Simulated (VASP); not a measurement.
# Bi in VASP: further runs

The runs below take Bi through single point, with PBE.

Everything below comes from runs of VASP 6.6.1. Logs are shortened: lines on timing, memory, paths and dates and some standing lists are left out, and cuts for length are marked.

## Step 1: The cell of the first run

The cell holds a sheet with vacuum, 2 atoms: a = 4.211 Å, b = 4.309 Å, c = 27.260 Å, α = 90.00°, β = 90.00°, γ = 119.25°.

## Step 2: Single point, PBE

Input file INCAR:

```
SYSTEM = Bi
PREC = Accurate
ENCUT = 520
EDIFF = 1E-6
ISMEAR = 0
SIGMA = 0.02
LREAL = .False.
LASPH = .True.
NELM = 100
ALGO = Normal
ISIF = 2
LWAVE = .False.
LCHARG = .False.
LDIPOL = .True.
IDIPOL = 3
DIPOL = 0.5 0.5 0.367
GGA = PE
NBANDS = 22
```

Input file KPOINTS:

```
regular mesh
0
Gamma
  9 9 1
  0 0 0
```

Input file POSCAR:

```
Bi
1.0
    4.2108282918      0.0000000000      0.0000000000
   -2.1054141459      3.7594683212      0.0000000000
    0.0000000000      0.0000000000     27.2600000000
Bi
2
Direct
    0.3348986467      0.6697972934      0.3989740889
    0.6651013533      0.3302027066      0.3347016264
```

Potentials or basis: VASP PAW PBE potentials, release 64 (Bi_d).

Launch:

```sh
$ cat potpaw_PBE.64/Bi_d/POTCAR > POTCAR
$ mpirun -np 1 vasp_std > vasp.out
```

OUTCAR:

```text
SYSTEM = Bi
   PREC = Accurate
   ENCUT = 520
   EDIFF = 1E-6
   ISMEAR = 0
   LREAL = .False.
   LASPH = .True.
   NELM = 100
   ISIF = 2
   GGA = PE

 ion  position               nearest neighbor table
   1  0.335  0.670  0.399-   2 3.02   2 3.02   2 3.04
   2  0.665  0.330  0.335-   1 3.02   1 3.02   1 3.04

  LATTYP: Found a base centered orthorhombic cell.
 ALAT       =     4.2108282918
 B/A-ratio  =     1.7856193892
 C/A-ratio  =     6.4737857046

  Lattice vectors:

 A1 = (   2.1054141459,  -3.7594683212,   0.0000000000)
 A2 = (   2.1054141459,   3.7594683212,   0.0000000000)
 A3 = (   0.0000000000,   0.0000000000,  27.2600000000)

Analysis of symmetry for initial positions (statically):
=====================================================================
 Subroutine PRICEL returns:
 Original cell was already a primitive cell.

 Routine SETGRP: Setting up the symmetry group for a
 base centered orthorhombic supercell.

 Subroutine GETGRP returns: Found  4 space group operations
 (whereof  2 operations were pure point group operations)
 out of a pool of  8 trial point group operations.

The static configuration has the point symmetry C_1h.
 The point group associated with its full space group is C_2h.

Analysis of symmetry for dynamics (positions and initial velocities):
=====================================================================
 Subroutine PRICEL returns:
 Original cell was already a primitive cell.

 Routine SETGRP: Setting up the symmetry group for a
 base centered orthorhombic supercell.

 Subroutine GETGRP returns: Found  4 space group operations
 (whereof  2 operations were pure point group operations)
 out of a pool of  8 trial point group operations.

The dynamic configuration has the point symmetry C_1h.
 The point group associated with its full space group is C_2h.

 Subroutine INISYM returns: Found  4 space group operations
 (whereof  2 operations are pure point group operations),
 and found     1 'primitive' translations

----------------------------------------------------------------------------------------

                                     Primitive cell

  volume of cell :     431.5388

  direct lattice vectors                    reciprocal lattice vectors
     4.210828292  0.000000000  0.000000000     0.237482968  0.132997530  0.000000000
    -2.105414146  3.759468321  0.000000000     0.000000000  0.265995060  0.000000000
     0.000000000  0.000000000 27.260000000     0.000000000  0.000000000  0.036683786

  length of vectors
     4.210828292  4.308871173 27.260000000     0.272188359  0.265995060  0.036683786

  position of ions in fractional coordinates (direct lattice)
     0.334898647  0.669797293  0.398974089
     0.665101353  0.330202707  0.334701626

  ion indices of the primitive-cell ions
   primitive index   ion index
                 1           1
                 2           2

----------------------------------------------------------------------------------------

 KPOINTS: regular mesh

Automatic generation of k-mesh.
 Grid dimensions read from file:
 generate k-points for:    9    9    1

 Generating k-lattice:

  Cartesian coordinates                     Fractional coordinates (reciprocal lattice)
     0.026386996  0.014777503  0.000000000     0.111111111  0.000000000  0.000000000
     0.000000000  0.029555007  0.000000000     0.000000000  0.111111111  0.000000000
     0.000000000  0.000000000  0.036683786     0.000000000  0.000000000  1.000000000

  Length of vectors
     0.030243151  0.029555007  0.036683786

  Shift w.r.t. Gamma in fractional coordinates (k-lattice)
     0.000000000  0.000000000  0.000000000

 Subroutine IBZKPT returns following result:
 ===========================================

 Found     25 irreducible k-points:

 Following reciprocal coordinates:
            Coordinates               Weight
  0.000000  0.000000  0.000000      1.000000
  0.111111 -0.000000  0.000000      4.000000
  0.222222  0.000000  0.000000      4.000000
  0.333333  0.000000  0.000000      4.000000
  0.444444  0.000000  0.000000      4.000000
  0.000000  0.111111  0.000000      2.000000
[... 16 lines left out ...]
  0.333333  0.333333  0.000000      2.000000
  0.000000  0.444444  0.000000      2.000000
   k-points           NKPTS =     25   k-points in BZ     NKDIM =     25   number of bands    NBANDS=     22
   number of dos      NEDOS =    301   number of ions     NIONS =      2
   total plane-waves  NPLWV = 215040
   dimension x,y,z NGX =    32 NGY =   32 NGZ =  210
   dimension x,y,z NGXF=    64 NGYF=   64 NGZF=  420
   ions per type =               2
   NGX,Y,Z   is equivalent  to a cutoff of  12.63, 12.35, 12.81 a.u.
   NGXF,Y,Z  is equivalent  to a cutoff of  25.27, 24.69, 25.61 a.u.
 SYSTEM =  Bi
   PREC   = accura    normal or accurate (medium, high low for compatibility)
   ISTART =      0    job   : 0-new  1-cont  2-samecut
   ICHARG =      2    charge: 1-file 2-atom 10-const
   ISPIN  =      1    spin polarized calculation?
   LNONCOLLINEAR =      F non collinear calculations
   LSORBIT =      F    spin-orbit coupling
   LASPH  =      T    aspherical Exc in radial PAW
   ENCUT  =  520.0 eV  38.22 Ry    6.18 a.u.   7.83  8.01 50.69*2*pi/ulx,y,z
   NELM   =    100;   NELMIN=  2; NELMDL= -5     # of ELM steps
   EDIFF  = 0.1E-05   stopping-criterion for ELM
   LREAL  =      F    real-space projection
   EDIFFG = 0.1E-04   stopping-criterion for IOM
   NSW    =      0    number of steps for IOM
   IBRION =     -1    ionic relax: 0-MD 1-quasi-New 2-CG
   NFREE  =      0    steps in history (QN), initial steepest desc. (CG)
   ISIF   =      2    stress and relaxation
   ISYM   =      2    0-nonsym 1-usesym 2-fastsym
   POTIM  = 0.5000    time-step for ionic-motion
   TEBEG  =    0.0;   TEEND  =   0.0 temperature during run
   PSTRESS=    0.0 pullay stress
   NELECT =      30.0000    total number of electrons
   NUPDOWN=      -1.0000    fix difference up-down
   EMIN   =  10.00;   EMAX   =-10.00  energy-range for DOS
   EFERMI =   0.00;   METHOD = LEGACY
   ISMEAR =     0;   SIGMA  =   0.02  broadening in eV -4-tet -1-fermi 0-gaus
   EFERMI_NEDOS =   21; number of points for ismear=-14 and -15
   IALGO  =     38    algorithm
   IMIX   =      4    mixing-type and parameters
     AMIX     =   0.40;   BMIX     =  1.00
     AMIX_MAG =   1.60;   BMIX_MAG =  1.00
  volume/ion in A,a.u.               =     215.77      1456.08
  Fermi-wavevector in a.u.,A,eV,Ry     =   0.673145  1.272060  6.165129  0.453124
  Thomas-Fermi vector in A             =   1.749477
   LORBIT       =      0    0 simple, 1 ext, 2 COOP (PROOUT), +10 PAW based schemes
   GGA     = PE    functional components
   LHFCALC =     F    Hartree Fock is set to
   AEXX    =    0.0000 exact exchange contribution
   IVDW    =     0    specifies the selected vdW correction
   LEPSILON=     F    determine dielectric tensor
   LRPA    =     F    only Hartree local field effects (RPA)
 non-spin polarized calculation
 Gauss-broadening in eV      SIGMA  =   0.02
  energy-cutoff  :      520.00
  volume of cell :      431.54
 maximum number of plane-waves:     11663
   NGX = 15   NGY = 17   NGZ =101

 dipolmoment           0.000000      0.000000     -0.000001 electrons x Angstroem

 number of electron      30.0000014 magnetization

 dipolmoment           0.000000      0.000000      0.000000 electrons x Angstroem

 Free energy of the ion-electron system (eV)
  ---------------------------------------------------
  ext. energy  EPLUGINS =         0.00000000
  ---------------------------------------------------
  free energy    TOTEN  =        -7.53992470 eV

  energy without entropy =       -7.53992470  energy(sigma->0) =       -7.53992470

 E-fermi :  -2.0778     XC(G=0):  -2.0600

 val. band max:       -2.1980144374   @ k =   0.0000   0.0000   0.0000
 cond. band min:      -1.7614044909   @ k =   0.0000   0.0000   0.0000
 fundamental gap:      0.4366099465
 Fermi energy:        -2.0777999133

 k-point     1 :       0.0000    0.0000    0.0000
  band No.  band energies     occupation
      1     -25.0702      2.00000
      2     -25.0661      2.00000
      3     -24.9393      2.00000
      4     -24.9312      2.00000
      5     -24.9156      2.00000
      6     -24.7556      2.00000
[... 14 lines left out ...]
     21       1.8240      0.00000
     22       2.1967      0.00000

 k-point     2 :       0.1111   -0.0000    0.0000
  band No.  band energies     occupation
      1     -25.0658      2.00000
      2     -25.0586      2.00000
      3     -24.9352      2.00000
      4     -24.9283      2.00000
      5     -24.9108      2.00000
      6     -24.7590      2.00000
[... 14 lines left out ...]
     21       1.9847      0.00000
     22       2.3396      0.00000

 k-point     3 :       0.2222    0.0000    0.0000
  band No.  band energies     occupation
      1     -25.0608      2.00000
      2     -25.0301      2.00000
      3     -24.9360      2.00000
      4     -24.9105      2.00000
      5     -24.8940      2.00000
      6     -24.7715      2.00000
[... 14 lines left out ...]
     21       2.3957      0.00000
     22       2.7099      0.00000
[... 476 lines left out ...]
 k-point    23 :       0.3333    0.3333    0.0000
  band No.  band energies     occupation
      1     -25.0514      2.00000
      2     -24.8950      2.00000
      3     -24.8867      2.00000
      4     -24.8829      2.00000
      5     -24.8674      2.00000
      6     -24.8561      2.00000
[... 14 lines left out ...]
     21       4.2217      0.00000
     22       4.7031      0.00000

 k-point    24 :       0.0000    0.4444    0.0000
  band No.  band energies     occupation
      1     -25.0562      2.00000
      2     -24.9558      2.00000
      3     -24.9233      2.00000
      4     -24.8497      2.00000
      5     -24.8379      2.00000
      6     -24.8186      2.00000
[... 14 lines left out ...]
     21       3.5954      0.00000
     22       3.8956      0.00000

 [... further k-points ...]

------------------------ aborting loop because EDIFF is reached ----------------------------------------

 vacuum level on the upper side and lower side of the slab       (xc-potential included)        -0.006        -0.006

  FORCE on cell =-STRESS in cart. coord.  units (eV):
  Direction    XX          YY          ZZ          XY          YZ          ZX
  --------------------------------------------------------------------------------------
  -------------------------------------------------------------------------------------
  Total        0.7739019      0.1533240     -0.0087747      0.0000000     -0.0011867      0.0000000
  in kB        2.8732715      0.5692471     -0.0325780      0.0000000     -0.0044060      0.0000000
  external PRESSURE =       1.1366469 kB  Pullay stress =       0.0000000 kB

 VOLUME and BASIS-vectors are now :
 -----------------------------------------------------------------------------
  energy-cutoff  :      520.00
  volume of cell :      431.54
      direct lattice vectors                 reciprocal lattice vectors
     4.210828292  0.000000000  0.000000000     0.237482968  0.132997530  0.000000000
    -2.105414146  3.759468321  0.000000000     0.000000000  0.265995060  0.000000000
     0.000000000  0.000000000 27.260000000     0.000000000  0.000000000  0.036683786

 POSITION                                       TOTAL-FORCE (eV/Angst)
 -----------------------------------------------------------------------------------
     -0.00000      2.51808     10.87603         0.000000     -0.000311      0.013340
      2.10541      1.24139      9.12397         0.000000      0.000311     -0.013340
 -----------------------------------------------------------------------------------
    total drift:                                0.000000     -0.000000      0.000024

  FREE ENERGIE OF THE ION-ELECTRON SYSTEM (eV)
  ---------------------------------------------------
  free  energy   TOTEN  =        -7.5399246987 eV

  energy  without entropy=       -7.5399246987  energy(sigma->0) =       -7.53992470

 vacuum level on the upper side and lower side of the slab         1.681         1.681
```

Wall time 3.1 min (1 thread of AMD EPYC 9R45 (Zen 5), shared host); peak memory 0.56 GiB.

What came out:

- Free energy: -7.5399 eV
- Largest force: 0.013 eV/Å
- Band gap on the k mesh: 0.44 eV, direct

Forces in eV/Å, atoms in the order of the input:
```
Bi   0.000  0.000  0.013
Bi   0.000  0.000 -0.013
```

Caveat: spin-orbit coupling is left out, which moves the levels of the heavy elements.

## Step 3: Single point, PBE

This run uses another cell than the first one, of 224.67 Å³/atom, 1.041 times its volume.

Input file INCAR:

```
SYSTEM = Bi
ALGO = Normal
DIPOL = 0.5 0.5 0.367
EDIFF = 1E-6
ENCUT = 520
GGA = PE
IDIPOL = 3
ISIF = 2
ISMEAR = 0
LASPH = .True.
LCHARG = .False.
LDIPOL = .True.
LREAL = .False.
LWAVE = .False.
NBANDS = 22
NELM = 60
PREC = Accurate
SIGMA = 0.02
```

Input file KPOINTS:

```
k-points
0
Gamma
  9 9 1
  0 0 0
```

Input file POSCAR:

```
Bi
1.0
    4.3410600945      0.0000000000      0.0000000000
   -2.1705300472      3.7970630044      0.0000000000
    0.0000000000      0.0000000000     27.2600000000
Bi
2
Direct
    0.3338366303      0.6676732605      0.3983373302
    0.6661633697      0.3323267395      0.3353383851
```

Potentials or basis: VASP PAW PBE potentials, release 64 (Bi_d).

Launch:

```sh
$ cat potpaw_PBE.64/Bi_d/POTCAR > POTCAR
$ mpirun -np 1 vasp_std > vasp.out
```

OUTCAR:

```text
SYSTEM = Bi
   EDIFF = 1E-6
   ENCUT = 520
   GGA = PE
   ISIF = 2
   ISMEAR = 0
   LASPH = .True.
   LREAL = .False.
   NELM = 60
   PREC = Accurate

 ion  position               nearest neighbor table
   1  0.334  0.668  0.398-   2 3.05   2 3.05   2 3.05
   2  0.666  0.332  0.335-   1 3.05   1 3.05   1 3.05

  LATTYP: Found a base centered orthorhombic cell.
 ALAT       =     4.3410600945
 B/A-ratio  =     1.7493713156
 C/A-ratio  =     6.2795721337

  Lattice vectors:

 A1 = (   2.1705300472,  -3.7970630044,   0.0000000000)
 A2 = (   2.1705300473,   3.7970630044,   0.0000000000)
 A3 = (   0.0000000000,   0.0000000000,  27.2600000000)

Analysis of symmetry for initial positions (statically):
=====================================================================
 Subroutine PRICEL returns:
 Original cell was already a primitive cell.

 Routine SETGRP: Setting up the symmetry group for a
 base centered orthorhombic supercell.

 Subroutine GETGRP returns: Found  4 space group operations
 (whereof  2 operations were pure point group operations)
 out of a pool of  8 trial point group operations.

The static configuration has the point symmetry C_1h.
 The point group associated with its full space group is C_2h.

Analysis of symmetry for dynamics (positions and initial velocities):
=====================================================================
 Subroutine PRICEL returns:
 Original cell was already a primitive cell.

 Routine SETGRP: Setting up the symmetry group for a
 base centered orthorhombic supercell.

 Subroutine GETGRP returns: Found  4 space group operations
 (whereof  2 operations were pure point group operations)
 out of a pool of  8 trial point group operations.

The dynamic configuration has the point symmetry C_1h.
 The point group associated with its full space group is C_2h.

 Subroutine INISYM returns: Found  4 space group operations
 (whereof  2 operations are pure point group operations),
 and found     1 'primitive' translations

----------------------------------------------------------------------------------------
[... 117 lines left out ...]
   GGA     = PE    functional components
   LHFCALC =     F    Hartree Fock is set to
   AEXX    =    0.0000 exact exchange contribution
   IVDW    =     0    specifies the selected vdW correction
   LEPSILON=     F    determine dielectric tensor
   LRPA    =     F    only Hartree local field effects (RPA)
 non-spin polarized calculation
 Gauss-broadening in eV      SIGMA  =   0.02
  energy-cutoff  :      520.00
  volume of cell :      449.33
 maximum number of plane-waves:     12123
   NGX = 17   NGY = 17   NGZ =101

 dipolmoment           0.000000      0.000000     -0.000001 electrons x Angstroem

 number of electron      29.9999998 magnetization

 dipolmoment           0.000000      0.000000      0.000000 electrons x Angstroem

 Free energy of the ion-electron system (eV)
  ---------------------------------------------------
  ext. energy  EPLUGINS =         0.00000000
  ---------------------------------------------------
  free energy    TOTEN  =        -7.55022932 eV

  energy without entropy =       -7.55022932  energy(sigma->0) =       -7.55022932

 E-fermi :  -2.4407     XC(G=0):  -2.0150

 val. band max:       -2.5710688752   @ k =   0.0000   0.0000   0.0000
 cond. band min:      -2.0461628085   @ k =   0.0000   0.0000   0.0000
 fundamental gap:      0.5249060667
 Fermi energy:        -2.4407092387

 k-point     1 :       0.0000    0.0000    0.0000
  band No.  band energies     occupation
      1     -25.1526      2.00000
      2     -25.1509      2.00000
      3     -25.0290      2.00000
      4     -25.0267      2.00000
      5     -25.0014      2.00000
      6     -24.8568      2.00000
[... 589 lines left out ...]
     21       3.4770      0.00000
     22       3.7639      0.00000

 [... further k-points ...]

------------------------ aborting loop because EDIFF is reached ----------------------------------------

 vacuum level on the upper side and lower side of the slab       (xc-potential included)        -0.005        -0.005

  FORCE on cell =-STRESS in cart. coord.  units (eV):
  Direction    XX          YY          ZZ          XY          YZ          ZX
  --------------------------------------------------------------------------------------
  -------------------------------------------------------------------------------------
  Total       -0.0914724     -0.2755828     -0.0079887     -0.0000000     -0.0017269     -0.0000000
  in kB       -0.3261605     -0.9826373     -0.0284851     -0.0000000     -0.0061577     -0.0000000
  external PRESSURE =      -0.4457609 kB  Pullay stress =       0.0000000 kB

 VOLUME and BASIS-vectors are now :
 -----------------------------------------------------------------------------
  energy-cutoff  :      520.00
  volume of cell :      449.33
      direct lattice vectors                 reciprocal lattice vectors
     4.341060095  0.000000000  0.000000000     0.230358479  0.131680723  0.000000000
    -2.170530047  3.797063004  0.000000000     0.000000000  0.263361445  0.000000000
     0.000000000  0.000000000 27.260000000     0.000000000  0.000000000  0.036683786

 POSITION                                       TOTAL-FORCE (eV/Angst)
 -----------------------------------------------------------------------------------
      0.00000      2.53520     10.85868        -0.000000     -0.001268      0.014624
      2.17053      1.26187      9.14132         0.000000      0.001268     -0.014624
 -----------------------------------------------------------------------------------
    total drift:                               -0.000007      0.000001      0.000010

  FREE ENERGIE OF THE ION-ELECTRON SYSTEM (eV)
  ---------------------------------------------------
  free  energy   TOTEN  =        -7.5502293168 eV

  energy  without entropy=       -7.5502293168  energy(sigma->0) =       -7.55022932

 vacuum level on the upper side and lower side of the slab         1.620         1.620
```

OSZICAR:

```text
N       E                     dE             d eps       ncg     rms          rms(c)
DAV:   1     0.209210398202E+03    0.20921E+03   -0.13423E+04  1556   0.994E+02
DAV:   2     0.858468312566E+01   -0.20063E+03   -0.19700E+03  1250   0.273E+02
DAV:   3    -0.705739807083E+01   -0.15642E+02   -0.15584E+02  1304   0.945E+01
[... 12 lines left out ...]
DAV:  16    -0.755020741671E+01   -0.31770E-04   -0.23037E-06   978   0.430E-03    0.569E-04
DAV:  17    -0.755021820728E+01   -0.10791E-04   -0.26528E-07  1026   0.273E-03    0.287E-04
DAV:  18    -0.755022670029E+01   -0.84930E-05   -0.32670E-07   972   0.136E-03    0.146E-04
DAV:  19    -0.755022856888E+01   -0.18686E-05   -0.33123E-08   936   0.748E-04    0.584E-05
DAV:  20    -0.755022931676E+01   -0.74788E-06   -0.14682E-08   882   0.451E-04
   1 F= -.75502293E+01 E0= -.75502293E+01  d E =-.493589E-22
```

Wall time 3.3 min (1 thread of AMD EPYC 9R45 (Zen 5), shared host); peak memory 0.59 GiB.

What came out:

```yaml
Free_energy: -7.5502 eV
Largest_force: 0.015 eV/Å
Band_gap_on_the_k_mesh: 0.52 eV, direct
```

Forces in eV/Å, atoms in the order of the input:
```
Bi   0.000 -0.001  0.015
Bi   0.000  0.001 -0.015
```

Caveat: spin-orbit coupling is left out, which moves the levels of the heavy elements.
